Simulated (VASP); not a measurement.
Computed with LDA (Ceperley-Alder, Perdew-Zunger), VASP's LDA PAW potentials (set 64) (plane waves; VASP 6.6.1).

VASP ran on this input.

POSCAR:
```
Fe
1
    4.0489500000     0.0000000000     0.0000000000
    2.0244750000     3.5064940000     0.0000000000
    0.0000000000     0.0000000000    19.4384000000
Fe
10
Direct
  0.7500000000   0.7500000000   0.3511860000
  0.4166670000   0.4166670000   0.3086670000
  0.4166670000   0.4166670000   0.4362240000
  0.0833330000   0.0833330000   0.3937050000
  0.0833330000   0.0833330000   0.5212620000
  0.7500000000   0.7500000000   0.4787430000
  0.7500000000   0.7500000000   0.6062950000
  0.4166670000   0.4166670000   0.5637810000
  0.4166670000   0.4166670000   0.6913330000
  0.0833330000   0.0833330000   0.6488140000
```

**KPOINTS**
```
Automatic
0
gamma
5 5 1
```

### INCAR
```
SYSTEM=Fe
PREC=Accurate; ENCUT=300; LREAL=F
LASPH=T
EDIFF=1E-6; NELM=100; ALGO=Normal
LMAXMIX=4
ISMEAR=1; SIGMA=0.05
ISPIN=2
ISIF=2
LWAVE=F; LCHARG=F; LORBIT=11
```

POTCAR, in this order: Fe (LDA.64 set). Program: vasp_std. The INCAR's line for the spin-polarised start is left out here.

The run wrote:

OSZICAR:
```
       N       E                     dE             d eps       ncg     rms          rms(c)
DAV:   1     0.537621390328E+03    0.53762E+03   -0.25029E+04  1360   0.846E+02
DAV:   2    -0.538124068025E+02   -0.59143E+03   -0.54346E+03  1360   0.262E+02
DAV:   3    -0.920501321230E+02   -0.38238E+02   -0.35063E+02  1468   0.929E+01
DAV:   4    -0.929723424691E+02   -0.92221E+00   -0.91473E+00  1520   0.166E+01
DAV:   5    -0.929877042069E+02   -0.15362E-01   -0.15355E-01  1560   0.178E+00    0.353E+01
DAV:   6    -0.117144753999E+03   -0.24157E+02   -0.87639E+01  1804   0.128E+02    0.827E+01
DAV:   7    -0.850051333991E+02    0.32140E+02   -0.60752E+01  1700   0.101E+02    0.378E+01
DAV:   8    -0.962327959581E+02   -0.11228E+02   -0.56305E+01  1848   0.113E+02    0.652E+01
DAV:   9    -0.800103752674E+02    0.16222E+02   -0.25926E+01  1980   0.660E+01    0.227E+01
DAV:  10    -0.844101890322E+02   -0.43998E+01   -0.19405E+01  1976   0.675E+01    0.346E+01
DAV:  11    -0.812391144338E+02    0.31711E+01   -0.80962E+00  1672   0.382E+01    0.137E+01
DAV:  12    -0.826281363446E+02   -0.13890E+01   -0.26666E+00  1808   0.198E+01    0.945E+00
DAV:  13    -0.840827880087E+02   -0.14547E+01   -0.18497E+00  1840   0.188E+01    0.110E+01
DAV:  14    -0.845543006584E+02   -0.47151E+00   -0.24067E+00  1632   0.278E+01    0.119E+01
DAV:  15    -0.844172962523E+02    0.13700E+00   -0.88766E-01  1672   0.150E+01    0.674E+00
DAV:  16    -0.845480695871E+02   -0.13077E+00   -0.14281E-01  1688   0.380E+00    0.590E+00
DAV:  17    -0.846336618331E+02   -0.85592E-01   -0.79859E-02  1948   0.368E+00    0.407E+00
DAV:  18    -0.847593339794E+02   -0.12567E+00   -0.37164E-02  1428   0.189E+00    0.387E+00
DAV:  19    -0.847715488064E+02   -0.12215E-01   -0.40077E-03  1584   0.517E-01    0.362E+00
DAV:  20    -0.848280723572E+02   -0.56524E-01   -0.13974E-02  1644   0.122E+00    0.251E+00
DAV:  21    -0.848860531589E+02   -0.57981E-01   -0.33015E-02  1988   0.249E+00    0.119E+00
DAV:  22    -0.848940089997E+02   -0.79558E-02   -0.96132E-03  1920   0.108E+00    0.103E+00
DAV:  23    -0.848937790041E+02    0.23000E-03   -0.35458E-03  1572   0.916E-01    0.762E-01
DAV:  24    -0.848957826899E+02   -0.20037E-02   -0.23779E-03  1832   0.505E-01    0.497E-01
DAV:  25    -0.848972154937E+02   -0.14328E-02   -0.90404E-04  1556   0.298E-01    0.301E-01
DAV:  26    -0.848979344187E+02   -0.71892E-03   -0.50308E-04  1552   0.228E-01    0.236E-01
DAV:  27    -0.848983675210E+02   -0.43310E-03   -0.20595E-04  1704   0.171E-01    0.121E-01
DAV:  28    -0.848986724111E+02   -0.30489E-03   -0.10206E-04  1568   0.108E-01    0.673E-02
DAV:  29    -0.848990089997E+02   -0.33659E-03   -0.29268E-05  1524   0.500E-02    0.335E-02
DAV:  30    -0.848993198038E+02   -0.31080E-03   -0.19599E-05  1668   0.335E-02    0.150E-02
DAV:  31    -0.848993914331E+02   -0.71629E-04   -0.56176E-06  1476   0.203E-02    0.168E-02
DAV:  32    -0.848994543294E+02   -0.62896E-04   -0.40455E-06  1280   0.128E-02    0.157E-02
DAV:  33    -0.848994754881E+02   -0.21159E-04   -0.89340E-07  1092   0.108E-02    0.844E-03
DAV:  34    -0.848994851768E+02   -0.96888E-05   -0.66742E-07  1012   0.619E-03    0.391E-03
DAV:  35    -0.848994883754E+02   -0.31986E-05   -0.32610E-07   956   0.485E-03    0.256E-03
DAV:  36    -0.848994901447E+02   -0.17692E-05   -0.89922E-08   928   0.240E-03    0.145E-03
DAV:  37    -0.848994917094E+02   -0.15647E-05   -0.56429E-08   936   0.174E-03    0.109E-03
DAV:  38    -0.848994940472E+02   -0.23378E-05   -0.93650E-08   980   0.128E-03    0.719E-04
DAV:  39    -0.848994957830E+02   -0.17359E-05   -0.62941E-08   940   0.124E-03    0.103E-03
DAV:  40    -0.848994965331E+02   -0.75007E-06   -0.21627E-08   924   0.104E-03
   1 F= -.84899497E+02 E0= -.84899725E+02  d E =0.684099E-03  mag=    24.6894
```

OUTCAR:
```
------------------------ aborting loop because EDIFF is reached ----------------------------------------
  FORCE on cell =-STRESS in cart. coord.  units (eV):
  Direction    XX          YY          ZZ          XY          YZ          ZX
  --------------------------------------------------------------------------------------
  Total      -18.5897803    -18.5897850    -14.9459770      0.0000000     -0.0000000     -0.0000000
  in kB     -107.9217085   -107.9217357    -86.7678551      0.0000000     -0.0000000     -0.0000000
  external PRESSURE =    -100.8704331 kB  Pullay stress =       0.0000000 kB
  volume of cell :      275.98
      direct lattice vectors                 reciprocal lattice vectors
     4.048950000  0.000000000  0.000000000     0.246977611 -0.142592573  0.000000000
     2.024475000  3.506494000  0.000000000     0.000000000  0.285185145  0.000000000
     0.000000000  0.000000000 19.438400000     0.000000000  0.000000000  0.051444563
 POSITION                                       TOTAL-FORCE (eV/Angst)
 -----------------------------------------------------------------------------------
      4.55507      2.62987      6.82649        -0.000000     -0.000000      0.849447
      2.53060      1.46104      5.99999        -0.000000      0.000000      1.747121
      2.53060      1.46104      8.47950         0.000000      0.000000     -0.254336
      0.50612      0.29221      7.65300        -0.000000     -0.000000     -0.552516
      0.50612      0.29221     10.13250         0.000000     -0.000000      0.211700
      4.55507      2.62987      9.30600        -0.000000      0.000000     -0.211700
      4.55507      2.62987     11.78540         0.000000     -0.000000      0.552516
      2.53060      1.46104     10.95900         0.000000     -0.000000      0.254336
      2.53060      1.46104     13.43841         0.000000     -0.000000     -1.747121
      0.50612      0.29221     12.61191         0.000000      0.000000     -0.849447
 -----------------------------------------------------------------------------------
    total drift:                               -0.000912     -0.000527     -0.057167
  FREE ENERGIE OF THE ION-ELECTRON SYSTEM (eV)
  ---------------------------------------------------
  free  energy   TOTEN  =       -84.8994965331 eV

  energy  without entropy=      -84.9001806325  energy(sigma->0) =      -84.89972457

 total charge

# of ion       s       p       d       tot
------------------------------------------
    1        0.472   0.407   6.256   7.134
    2        0.442   0.246   6.195   6.882
    3        0.472   0.498   6.245   7.215
    4        0.467   0.463   6.198   7.127
    5        0.475   0.500   6.235   7.210
    6        0.475   0.500   6.235   7.210
    7        0.467   0.463   6.198   7.127
    8        0.472   0.498   6.245   7.215
    9        0.442   0.246   6.195   6.882
   10        0.472   0.407   6.256   7.134
--------------------------------------------------
tot          4.655   4.226  62.257  71.138

 magnetization (x)

# of ion       s       p       d       tot
------------------------------------------
    1       -0.011  -0.006   2.363   2.346
    2        0.010   0.011   2.778   2.799
    3       -0.013  -0.035   2.229   2.181
    4       -0.009  -0.023   2.488   2.456
    5       -0.011  -0.032   2.315   2.271
    6       -0.011  -0.032   2.315   2.271
    7       -0.009  -0.023   2.488   2.456
    8       -0.013  -0.035   2.229   2.181
    9        0.010   0.011   2.778   2.799
   10       -0.011  -0.006   2.363   2.346
--------------------------------------------------
tot         -0.068  -0.169  24.346  24.108
```
(Selected blocks of OUTCAR.)

At this cut-off the stress carries a Pulay error, which pulls relaxed volumes low. The cell holds a wide vacuum, so values per volume refer to the whole cell. The run has a spin-polarised start.

The cell is an unrelaxed slab of ordinary bcc iron with vacuum, its surfaces normal to the cube's body diagonal.
